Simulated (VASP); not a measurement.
```xyz
4
Lattice="3.4450 0.0000 0.0000 -1.7225 2.9835 0.0000 0.0000 0.0000 5.7630" Properties=species:S:1:pos:R:3 pbc="T T T"
Fe     0.0000     0.0000     0.0000
Fe     0.0000     0.0000     2.8815
S      0.0000     1.9890     1.4407
S      1.7225     0.9945     4.3223
```
Starting moments (μB, in the order of the record's atoms Fe Fe S S): 4.0 4.0 0.0 0.0.

Calculation: PBE GGA, VASP's PBE PAW potentials (set 64) (plane waves; VASP 6.6.1). Settings: 300 eV cut-off, 6×6×3 Γ-centred mesh, Gaussian smearing of 0.14 eV, potentials Fe S.

At this cut-off the stress carries a Pulay error, which pulls relaxed volumes low. The moments were started parallel, and other spin orders were not tried in this run.

### Question
Estimate the cell moment, energy per atom (σ→0), pressure, band gap (on the k-mesh) with the smallest direct gap where there is one.

### Answer

| Quantity | Result |
|---|---|
| band gap (on the k-mesh) | none (metal, semimetal or under 0.01 eV) |
| cell moment | 5.87 μB |
| energy per atom (σ→0) | -6.359 eV/atom |
| pressure | -49.1 kbar |

### Question
Give the moment on each site (PAW-sphere projection).

### Answer

| site | moment (μB) |
|---|---|
| Fe1 | 2.76 |
| Fe2 | 2.76 |
| S3 | 0.11 |
| S4 | 0.11 |

Total energies compare only between runs with the same potentials, cut-off and functional.

The structure comes from a measured FeS entry (P6_3/mmc) of the Crystallography Open Database, whose conditions weren't checked. The cell was not relaxed at this level. The k-mesh is coarse (spacing up to 0.36 per Å, 2π included), so the numbers may not be converged in it.
